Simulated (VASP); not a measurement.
The cell holds one K (bcc) (211) slab, with vacuum along c, ions free to move until forces fall under 0.03 eV/Å, no reconstruction beyond this cell, dipole correction on.

Here is the system:

```
K
1.0
    4.57261     0.00000     0.00000
    0.00000     7.46705     0.00000
    0.00000     0.00000    25.77775
K
5
Direct
  0.32754   0.50000   0.33361
  0.67316   0.00000   0.41592
  0.00000   0.50000   0.50000
  0.32684   0.00000   0.58408
  0.67246   0.50000   0.66639
```

Method: PBE GGA, VASP's PBE PAW potentials (set 64) (plane waves; VASP). Settings: 400 eV cut-off, 6×4×1 Γ-centred mesh, first-order Methfessel-Paxton smearing of 0.10 eV, potentials K_sv.

Slab and bulk use different k-meshes, so the surface energy is good to a few per cent at best.

Q: Predict its surface energy, work function, band gap (on the k-mesh).

A: 
```json
{
 "surface_energy": "0.13 J/m²",
 "work_function": "2.30 eV",
 "band gap (on the k-mesh)": "none (metal, semimetal or under 0.01 eV)"
}
```

The cell is a thin slab with vacuum, built from K (bcc): (211) face.
